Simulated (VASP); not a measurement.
Here is a VASP 6.6.1 calculation.

Contents of INCAR:

```
SYSTEM = HfTeS
PREC = Accurate ; ENCUT = 520
EDIFF = 1E-6 ; ISMEAR = 0
SIGMA = 0.01 ; LREAL = .False.
LASPH = .True. ; NELM = 100
ALGO = Fast ; ISIF = 2
LWAVE = .False. ; LCHARG = .False.
LDIPOL = .True. ; IDIPOL = 3
DIPOL = 0.5 0.5 0.500 ; GGA = PE
IVDW = 12 ; NBANDS = 18
```

File KPOINTS:

```
regular mesh
0
Gamma
  12 12 1
  0 0 0
```

The input POSCAR:

```
HfTeS
1.0
    3.8662642613      0.0000000000      0.0000000000
   -1.9331321307      3.1888410172      0.0000000000
    0.0000000000      0.0000000000     32.0000000000
Hf S Te
1 1 1
Direct
   -0.0035645820     -0.0071291639      0.5063537114
    0.3351687238      0.6703374477      0.5490161448
    0.3350625248      0.6701250497      0.4446301438
```

Potentials or basis: VASP PAW PBE potentials, release 64 (Hf_pv, S, Te).

The run is started by

```bash
$ cat potpaw_PBE.64/Hf_pv/POTCAR potpaw_PBE.64/S/POTCAR potpaw_PBE.64/Te/POTCAR > POTCAR
$ mpirun -np 1 vasp_std > vasp.out
```

Q: What does it give for the band gap on the k mesh?

A: 0.12 eV, indirect (least direct gap 0.68 eV).

Q: Estimate the dispersion energy per atom.

A: -0.260 eV.

Forces in eV/Å, atoms in the order of the input:
```
Hf   0.000 -0.001  0.036
S    0.000 -0.001 -0.046
Te   0.000  0.002  0.010
```

Caveat: spin-orbit coupling is left out, which moves the levels of the heavy elements.

The PBE+D3(BJ) single point behind this (3 atoms in its input) took 9.5 min (wall time) on one MPI rank of Intel Xeon Platinum 8488C (Sapphire Rapids). The host was shared, so the time is rough.
